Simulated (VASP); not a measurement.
Input:

```yaml
crystal:
  lattice:
    - [1.94951, -7.78880, 0.00000]
    - [1.94951, 7.78880, 0.00000]
    - [0.00000, 0.00000, 3.86115]
  atoms:
    - { symbol: Zr, position: [0.10633, 0.89367, 0.25000] }
    - { symbol: Zr, position: [0.89367, 0.10633, 0.75000] }
    - { symbol: Ge, position: [0.44240, 0.55760, 0.25000] }
    - { symbol: Ge, position: [0.55760, 0.44240, 0.75000] }
    - { symbol: Ge, position: [0.25018, 0.74982, 0.75000] }
    - { symbol: Ge, position: [0.74982, 0.25018, 0.25000] }
```

Level of theory: PBEsol GGA, VASP's PBE PAW potentials (set 64) (plane waves; VASP). Numerical set-up: 300 eV cut-off, 4×4×4 Γ-centred mesh, Fermi-Dirac smearing of 0.10 eV, potentials Zr_sv Ge_d.

At this cut-off the stress carries a Pulay error, which pulls relaxed volumes low.

Problem. Give the stress tensor in GPa (positive for a compressed cell).

Solution. 
```
 -9.10    0.00    0.00
  0.00  -11.88    0.00
  0.00    0.00   -9.47
```
The pressure is its mean diagonal, -10.15 GPa.

The structure comes from a computed database's ZrGe2 entry; how it stands against other phases isn't given here. The cell was not relaxed at this level. The k-mesh is coarse (spacing up to 0.42 per Å, 2π included), so the numbers may not be converged in it.
